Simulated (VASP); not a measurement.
# GaF (F-43m) in VASP: settings compared, part 2 of 3

VASP 6.6.1. Earlier steps stand in the parts before.

## Step 3: Relaxation of cell and atoms, PBE0

File POSCAR:

```
GaF
1.0
    0.0000000000      2.5769602800      2.5769602800
    2.5769602800      0.0000000000      2.5769602800
    2.5769602800      2.5769602800      0.0000000000
Ga F
1 1
Direct
    0.2500000000      0.2500000000      0.2500000000
    0.0000000000      0.0000000000      0.0000000000
```

File INCAR.step1:

```
SYSTEM = GaF
PREC = Accurate
ENCUT = 600
EDIFF = 1E-5
ISMEAR = -1
SIGMA = 0.05
LREAL = .FALSE.
LASPH = .TRUE.
NELM = 60
ALGO = Normal
LWAVE = .TRUE.
LCHARG = .FALSE.
GGA = PE
```

File INCAR.step2:

```
SYSTEM = GaF
PREC = Accurate
ENCUT = 600
EDIFF = 1E-6
ISMEAR = -1
SIGMA = 0.05
LREAL = .FALSE.
LASPH = .TRUE.
NELM = 60
ALGO = Normal
ISIF = 3
LWAVE = .FALSE.
LCHARG = .FALSE.
GGA = PE
LHFCALC = .TRUE.
AEXX = 0.25
PRECFOCK = Fast
HFRCUT = -1
IBRION = 2
NSW = 60
EDIFFG = -0.005
ISTART = 1
```

File KPOINTS:

```
Automatic mesh
0
G
  5 5 5
  0 0 0
```

Potentials or basis: VASP PAW PBE potentials, release 64 (Ga_d, F).

On the command line:

```console
$ cat potpaw_PBE.64/Ga_d/POTCAR potpaw_PBE.64/F/POTCAR > POTCAR
$ cp INCAR.step1 INCAR
$ mpirun -np 1 vasp_std > vasp.out
$ cp INCAR.step2 INCAR
$ mpirun -np 1 vasp_std > vasp.out
```

OUTCAR:

```text
SYSTEM = GaF
   PREC = Accurate
   ENCUT = 600
   EDIFF = 1E-6
   ISMEAR = -1
   LREAL = .FALSE.
   LASPH = .TRUE.
   NELM = 60
   ISIF = 3
   GGA = PE
   LHFCALC = .TRUE.
   AEXX = 0.25
   PRECFOCK = Fast
   IBRION = 2
   NSW = 60
   EDIFFG = -0.005
   ISTART = 1

 ion  position               nearest neighbor table
   1  0.250  0.250  0.250-   2 2.23   2 2.23   2 2.23   2 2.23
   2  0.000  0.000  0.000-   1 2.23   1 2.23   1 2.23   1 2.23

  LATTYP: Found a face centered cubic cell.
 ALAT       =     5.1539205600

  Lattice vectors:

 A1 = (   0.0000000000,   2.5769602800,   2.5769602800)
 A2 = (   2.5769602800,   0.0000000000,   2.5769602800)
 A3 = (   2.5769602800,   2.5769602800,   0.0000000000)

Analysis of symmetry for initial positions (statically):
=====================================================================
 Subroutine PRICEL returns:
 Original cell was already a primitive cell.

 Routine SETGRP: Setting up the symmetry group for a
 face centered cubic supercell.

 Subroutine GETGRP returns: Found 24 space group operations
 (whereof 24 operations were pure point group operations)
 out of a pool of 48 trial point group operations.

The static configuration has the point symmetry T_d .

Analysis of symmetry for dynamics (positions and initial velocities):
=====================================================================
 Subroutine PRICEL returns:
 Original cell was already a primitive cell.

 Routine SETGRP: Setting up the symmetry group for a
 face centered cubic supercell.

 Subroutine GETGRP returns: Found 24 space group operations
 (whereof 24 operations were pure point group operations)
 out of a pool of 48 trial point group operations.

The dynamic configuration has the point symmetry T_d .

 Subroutine INISYM returns: Found 24 space group operations
 (whereof 24 operations are pure point group operations),
 and found     1 'primitive' translations

----------------------------------------------------------------------------------------

                                     Primitive cell

  volume of cell :      34.2258

  direct lattice vectors                    reciprocal lattice vectors
     0.000000000  2.576960280  2.576960280    -0.194027050  0.194027050  0.194027050
     2.576960280  0.000000000  2.576960280     0.194027050 -0.194027050  0.194027050
     2.576960280  2.576960280  0.000000000     0.194027050  0.194027050 -0.194027050

  length of vectors
     3.644372178  3.644372178  3.644372178     0.336064708  0.336064708  0.336064708

  position of ions in fractional coordinates (direct lattice)
     0.250000000  0.250000000  0.250000000
     0.000000000  0.000000000  0.000000000

  ion indices of the primitive-cell ions
   primitive index   ion index
                 1           1
                 2           2

----------------------------------------------------------------------------------------

 KPOINTS: Automatic mesh

Automatic generation of k-mesh.
 Grid dimensions read from file:
 generate k-points for:    5    5    5

 Generating k-lattice:

  Cartesian coordinates                     Fractional coordinates (reciprocal lattice)
    -0.038805410  0.038805410  0.038805410     0.200000000  0.000000000  0.000000000
     0.038805410 -0.038805410  0.038805410     0.000000000  0.200000000  0.000000000
     0.038805410  0.038805410 -0.038805410     0.000000000  0.000000000  0.200000000

  Length of vectors
     0.067212942  0.067212942  0.067212942

  Shift w.r.t. Gamma in fractional coordinates (k-lattice)
     0.000000000  0.000000000  0.000000000

 Subroutine IBZKPT returns following result:
 ===========================================

 Found     10 irreducible k-points:

 Following reciprocal coordinates:
            Coordinates               Weight
  0.000000  0.000000  0.000000      1.000000
  0.200000  0.000000  0.000000      8.000000
  0.400000  0.000000  0.000000      8.000000
  0.200000  0.200000  0.000000      6.000000
  0.400000  0.200000  0.000000     24.000000
 -0.400000  0.200000  0.000000     24.000000
 -0.200000  0.200000  0.000000     12.000000
  0.400000  0.400000  0.000000      6.000000
 -0.400000  0.400000  0.000000     12.000000
 -0.400000  0.400000  0.200000     24.000000
   k-points           NKPTS =     10   k-points in BZ     NKDIM =    125   number of bands    NBANDS=     14
   number of dos      NEDOS =    301   number of ions     NIONS =      2
   total plane-waves  NPLWV =  27000
   dimension x,y,z NGX =    30 NGY =   30 NGZ =   30
   dimension x,y,z NGXF=    60 NGYF=   60 NGZF=   60
   ions per type =               1   1
   NGX,Y,Z   is equivalent  to a cutoff of  13.69, 13.69, 13.69 a.u.
   NGXF,Y,Z  is equivalent  to a cutoff of  27.37, 27.37, 27.37 a.u.
 SYSTEM =  GaF
   PREC   = accura    normal or accurate (medium, high low for compatibility)
   ISTART =      1    job   : 0-new  1-cont  2-samecut
   ICHARG =      0    charge: 1-file 2-atom 10-const
   ISPIN  =      1    spin polarized calculation?
   LNONCOLLINEAR =      F non collinear calculations
   LSORBIT =      F    spin-orbit coupling
   LASPH  =      T    aspherical Exc in radial PAW
   ENCUT  =  600.0 eV  44.10 Ry    6.64 a.u.   7.28  7.28  7.28*2*pi/ulx,y,z
   NELM   =     60;   NELMIN=  2; NELMDL=  0     # of ELM steps
   EDIFF  = 0.1E-05   stopping-criterion for ELM
   LREAL  =      F    real-space projection
   EDIFFG = -.5E-02   stopping-criterion for IOM
   NSW    =     60    number of steps for IOM
   IBRION =      2    ionic relax: 0-MD 1-quasi-New 2-CG
   NFREE  =      1    steps in history (QN), initial steepest desc. (CG)
   ISIF   =      3    stress and relaxation
   ISYM   =      3    0-nonsym 1-usesym 2-fastsym
   POTIM  = 0.5000    time-step for ionic-motion
   TEBEG  =    0.0;   TEEND  =   0.0 temperature during run
   PSTRESS=    0.0 pullay stress
   NELECT =      20.0000    total number of electrons
   NUPDOWN=      -1.0000    fix difference up-down
   EMIN   =  10.00;   EMAX   =-10.00  energy-range for DOS
   EFERMI =   0.00;   METHOD = LEGACY
   ISMEAR =    -1;   SIGMA  =   0.05  broadening in eV -4-tet -1-fermi 0-gaus
   EFERMI_NEDOS =   21; number of points for ismear=-14 and -15
   IALGO  =     38    algorithm
   IMIX   =      1    mixing-type and parameters
     AMIX     =   0.40;   BMIX     =  1.00
     AMIX_MAG =   1.60;   BMIX_MAG =  1.00
  volume/ion in A,a.u.               =      17.11       115.48
  Fermi-wavevector in a.u.,A,eV,Ry     =   1.368675  2.586421 25.487415  1.873272
  Thomas-Fermi vector in A             =   2.494618
   LORBIT       =      0    0 simple, 1 ext, 2 COOP (PROOUT), +10 PAW based schemes
   GGA     = PE    functional components
   LHFCALC =     T    Hartree Fock is set to
   PRECFOCK=fast      Normal, Fast or Accurate (Low or Medium for compatibility)
   ENCUT4O =  -1.0   cutoff for four orbital integrals eV
   NKREDX  =     1    reduce k-point grid by
   NKREDY  =     1    reduce k-point grid by
   NKREDZ  =     1    reduce k-point grid by
   AEXX    =    0.2500 exact exchange contribution
   HFSCREEN=    0.0000 screening length (either q_TF or 0.3 A-1)
   HFSCREENC=   0.0000 screening length for correlation (either q_TF or 0.3 A-1)
   ENCUTFOCK=  -1.0 apply spherical cutoff to Coloumb kernel
   IVDW    =     0    specifies the selected vdW correction
   LEPSILON=     F    determine dielectric tensor
   LRPA    =     F    only Hartree local field effects (RPA)
 conjugate gradient relaxation of ions
 non-spin polarized calculation
  energy-cutoff  :      600.00
  volume of cell :       34.23
 maximum number of plane-waves:      1167
 NGX is ok and might be reduce to    30
  NGX = 18; NGY = 18; NGZ = 18

--------------------------------------- Ionic step        1  -------------------------------------------

 number of electron      19.9999992 magnetization

 Free energy of the ion-electron system (eV)
  ---------------------------------------------------
  ext. energy  EPLUGINS =         0.00000000
  ---------------------------------------------------
  free energy    TOTEN  =        -9.51090811 eV

  energy without entropy =       -9.51090811  energy(sigma->0) =       -9.51090811

------------------------ aborting loop because EDIFF is reached ----------------------------------------

  FORCE on cell =-STRESS in cart. coord.  units (eV):
  Direction    XX          YY          ZZ          XY          YZ          ZX
  --------------------------------------------------------------------------------------
  -------------------------------------------------------------------------------------
  Total        3.0441277      3.0441277      3.0441277      0.0000000      0.0000000     -0.0000000
  in kB      142.5017752    142.5017752    142.5017752      0.0000000      0.0000000     -0.0000000
  external PRESSURE =     142.5017752 kB  Pullay stress =       0.0000000 kB
[... 275 lines left out ...]
--------------------------------------- Ionic step        9  -------------------------------------------

 number of electron      20.0000005 magnetization

 Free energy of the ion-electron system (eV)
  ---------------------------------------------------
  ext. energy  EPLUGINS =         0.00000000
  ---------------------------------------------------
  free energy    TOTEN  =        -9.90560091 eV

  energy without entropy =       -9.90560091  energy(sigma->0) =       -9.90560091

 E-fermi :   0.1953     XC(G=0):  -6.3222

 val. band max:       -0.8830375029   @ k =  -0.4000   0.4000   0.0000
 cond. band min:       3.3390846630   @ k =   0.4000   0.4000   0.0000
 fundamental gap:      4.2221221659
 Fermi energy:         0.1953339529

 k-point     1 :       0.0000    0.0000    0.0000
  band No.  band energies     occupation
      1     -25.2497      2.00000
      2     -16.7674      2.00000
      3     -16.7674      2.00000
      4     -16.7674      2.00000
      5     -16.7398      2.00000
      6     -16.7398      2.00000
      7      -5.1181      2.00000
      8      -5.1181      2.00000
      9      -5.1181      2.00000
     10      -5.1055      2.00000
     11       7.6800      0.00000
     12       7.6800      0.00000
     13       7.6800      0.00000
     14      10.9190      0.00000
[... 180 lines left out ...]
  FREE ENERGIE OF THE ION-ELECTRON SYSTEM (eV)
  ---------------------------------------------------
  free  energy   TOTEN  =        -9.9056009103 eV

  energy  without entropy=       -9.9056009102  energy(sigma->0) =       -9.90560091

 reached required accuracy - stopping structural energy minimisation
```

It took 40 min on 1 thread of Intel Xeon 6975P-C (Granite Rapids), shared host; peak memory 0.18 GiB.

Results:

* Free energy: -9.9056 eV
* Relaxed volume: 22.73 Å³/atom
* Relaxed cell: a = 4.006 Å, b = 4.006 Å, c = 4.006 Å, α = 60.00°, β = 60.00°, γ = 60.00°
* Space group after relaxing (to 0.05 Å): F-43m (No. 216)
* Energy gained by relaxing: 197.3 meV/atom
* Ionic steps: 9
* Pressure after relaxing: 0.0 GPa
* Band gap on the k mesh: 4.22 eV, indirect (least direct gap 4.29 eV)

The path:
| step | energy change (eV) | largest force (eV/Å) | pressure (GPa) | volume (Å³) |
| --- | --- | --- | --- | --- |
| 1 | 0.0000 | 0.0000 | 14.25 | 34.23 |
| 2 | -0.3730 | 0.0000 | 2.29 | 42.33 |
| 3 | -0.3921 | 0.0000 | -0.78 | 46.55 |
| 4 | -0.3947 | 0.0000 | 0.08 | 45.37 |
| 5 | -0.3946 | 0.0000 | -0.18 | 45.61 |
| 6 | -0.3947 | 0.0000 | 0.05 | 45.43 |
| 7 | -0.3947 | 0.0000 | -0.08 | 45.47 |
| 8 | -0.3947 | 0.0000 | 0.04 | 45.44 |
| 9 | -0.3947 | 0.0000 | -0.03 | 45.45 |

Final structure:
```yaml
crystal:
  lattice:
    - [0.00000, 2.83258, 2.83258]
    - [2.83258, 0.00000, 2.83258]
    - [2.83258, 2.83258, 0.00000]
  atoms:
    - { symbol: Ga, position: [0.25000, 0.25000, 0.25000] }
    - { symbol: F, position: [0.00000, 0.00000, 0.00000] }
```

Caveat: the k mesh is coarse (spacing up to 0.42 Å⁻¹), so the values aren't converged, least of all with exact exchange; the volume moved by over 15 % at a fixed basis, so the end points are rough; the PAW data sets were made with another functional, which shifts forces and pressure a little; an odd mesh through Γ misses points on the zone boundary, where band edges often lie.

## Step 4: Relaxation of cell and atoms, PBE

File INCAR:

```
SYSTEM = GaF
PREC     = Accurate       ! precision mode
ENCUT    = 600            ! plane-wave cutoff, eV
EDIFF    = 1E-7           ! SCF threshold, eV
ISMEAR   = 0              ! smearing method
SIGMA    = 0.05           ! smearing width, eV
LREAL    = .False.        ! projectors in reciprocal space
LASPH    = .True.         ! aspherical terms in the spheres
NELM     = 60             ! most SCF steps
ALGO     = Normal         ! electronic algorithm
ISIF     = 3              ! what is computed and relaxed
LWAVE    = .False.        ! write WAVECAR
LCHARG   = .False.        ! write CHGCAR
GGA      = PE             ! functional
IBRION   = 2              ! ionic algorithm
NSW      = 60             ! ionic steps
EDIFFG   = -0.01          ! ionic threshold
```

File KPOINTS:

```
Automatic mesh
0
Gamma
  9 9 9
  0 0 0
```

POSCAR is that of step 3.

On the command line:

```console
$ cat potpaw_PBE.64/Ga_d/POTCAR potpaw_PBE.64/F/POTCAR > POTCAR
$ mpirun -np 1 vasp_std > vasp.out
```

Run time: 69 s. Hardware: 1 thread of Intel Xeon Platinum 8375C at 2.90GHz (Ice Lake), shared host; peak memory 0.18 GiB.

Results (log left out):

| Property | Result |
| --- | --- |
| Free energy | -7.5268 eV |
| Relaxed volume | 22.89 Å³/atom |
| Relaxed cell | a = 4.015 Å, b = 4.015 Å, c = 4.015 Å, α = 60.00°, β = 60.00°, γ = 60.00° |
| Space group after relaxing (to 0.05 Å) | F-43m (No. 216) |
| Energy gained by relaxing | 205.4 meV/atom |
| Ionic steps | 4 |
| Pressure after relaxing | -0.1 GPa |
| Band gap on the k mesh | 2.39 eV, indirect (least direct gap 2.41 eV) |

The path:
```
step  energy change (eV)  largest force (eV/Å)  pressure (GPa)  volume (Å³)
   1              0.0000                0.0000           14.44        34.23
   2             -0.3870                0.0000            2.50        42.45
   3             -0.4000                0.0000           -1.44        48.05
   4             -0.4109                0.0000           -0.06        45.78
```

Final structure:
```yaml
crystal:
  lattice:
    - [0.00000, 2.83926, 2.83926]
    - [2.83926, 0.00000, 2.83926]
    - [2.83926, 2.83926, 0.00000]
  atoms:
    - { symbol: Ga, position: [0.25000, 0.25000, 0.25000] }
    - { symbol: F, position: [0.00000, 0.00000, 0.00000] }
```

Levels at points of the mesh, in eV from the valence-band top:
```
           k point  band 7  band 8  band 9  band 10  band 11  band 12  band 13  band 14
(0.00, 0.00, 0.00)   -3.95   -3.29   -3.29    -3.29     6.55     6.55     6.55     9.99
```

Caveat: the volume moved by over 15 % at a fixed basis, so the end points are rough; an odd mesh through Γ misses points on the zone boundary, where band edges often lie.

(Continued in part 3 of 3.)
